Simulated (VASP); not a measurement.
OSZICAR of a VASP run on CrO₂ (rutile):

### OSZICAR
```
       N       E                     dE             d eps       ncg     rms          rms(c)
DAV:   1     0.660712403136E+03    0.66071E+03   -0.29353E+04  7200   0.203E+03
DAV:   2     0.161050469778E+02   -0.64461E+03   -0.60591E+03  7734   0.563E+02
DAV:   3    -0.637981618029E+02   -0.79903E+02   -0.77830E+02  8688   0.185E+02
DAV:   4    -0.661425727117E+02   -0.23444E+01   -0.22473E+01  8532   0.307E+01
DAV:   5    -0.661976175687E+02   -0.55045E-01   -0.55024E-01  8874   0.486E+00    0.419E+01
DAV:   6    -0.580738097697E+02    0.81238E+01   -0.15799E+02  8388   0.103E+02    0.380E+01
DAV:   7    -0.527947485707E+02    0.52791E+01   -0.10465E+02  8722   0.101E+02    0.188E+01
DAV:   8    -0.506783810122E+02    0.21164E+01   -0.71337E+00  8150   0.241E+01    0.699E+00
DAV:   9    -0.503280566361E+02    0.35032E+00   -0.19693E+00  9486   0.122E+01    0.234E+00
DAV:  10    -0.503422163579E+02   -0.14160E-01   -0.17254E-01  7970   0.376E+00    0.131E+00
DAV:  11    -0.503434401920E+02   -0.12238E-02   -0.25631E-02  9604   0.148E+00    0.580E-01
DAV:  12    -0.503429236335E+02    0.51656E-03   -0.34261E-03  9780   0.543E-01    0.269E-01
DAV:  13    -0.503426947573E+02    0.22888E-03   -0.12812E-03  8800   0.372E-01    0.951E-02
DAV:  14    -0.503426860383E+02    0.87190E-05   -0.15190E-04  8636   0.987E-02    0.493E-02
DAV:  15    -0.503426855564E+02    0.48187E-06   -0.28476E-05  8966   0.396E-02    0.193E-02
DAV:  16    -0.503426852448E+02    0.31164E-06   -0.53020E-06  7000   0.216E-02
   1 F= -.48577153E+02 E0= -.48577165E+02  d E =-.485772E+02  mag=     3.9999
```

### Question
Which electronic solver shows in the log?

### Answer
It is blocked Davidson (ALGO = Normal, or the opening steps of other solvers). The INCAR had ALGO = Normal.

### Question
How was spin treated?

### Answer
Collinear spin (ISPIN = 2): the summary line carries one mag value, 4.00 μB in the cell.

### Question
Can the final energy be trusted as converged?

### Answer
The calculation finished and met its thresholds. It stopped with EDIFF = 1E-6, NELM = 100, NSW = 40 and EDIFFG = -0.02 after 1 ionic step (PBE GGA, plane waves, VASP's PBE PAW potentials (set 64)).

The compound is CrO2 in the rutile structure. This run relaxes it under an external pressure of 5 GPa, so F and E0 in the summary line include the PV term: F is the enthalpy, -48.577 eV, while the energy itself is -50.343 eV, as in the last DAV line.
